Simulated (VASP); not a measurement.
ZrO₂ (fluorite):

```
CELL_PARAMETERS angstrom
      0.00000     2.54500     2.54500
      2.54500     0.00000     2.54500
      2.54500     2.54500     0.00000
ATOMIC_POSITIONS crystal
  Zr 0.00000 0.00000 0.00000
  O  0.25000 0.25000 0.25000
  O  0.75000 0.75000 0.75000
```

The highest filled band near X, direction along the valley's axis, from mBJ (TB09) with spin-orbit coupling in VASP (PAW); its two spin partners are averaged. The gap over the points computed is 4.48 eV, and the next band on that side lies 1.45 eV away at the edge.

Numerical set-up: 520 eV cut-off, 8×8×8 Γ-centred mesh, Gaussian smearing of 0.050 eV, potentials Zr_sv O.

```tsv
distance from the edge in k (1/Å)	distance in energy (meV)
0.018	4.2
0.025	8.1
0.035	16.3
0.050	32.8
0.070	63.5
```

Q: Fit E(1 + αE) = ħ²k²/2m* (ħ²/2m0 = 3.810 eV Å²) and predict the row at 0.095 1/Å.

A: Least squares on the energies gives the hole mass m* = 0.287 m0 and α = 0.40 per eV, and so 114.7 meV. The run gave 115.4 meV, +0.7 meV from the fit.

Left out are points under 3 meV from the edge, since the levels carry 0.1 meV, and points farther than half the way to the next band.

The compound is ZrO2 in the fluorite structure, the high-temperature cubic form, which is unstable at 0 K; the monoclinic form is the stable one. The cell was not relaxed at this level.
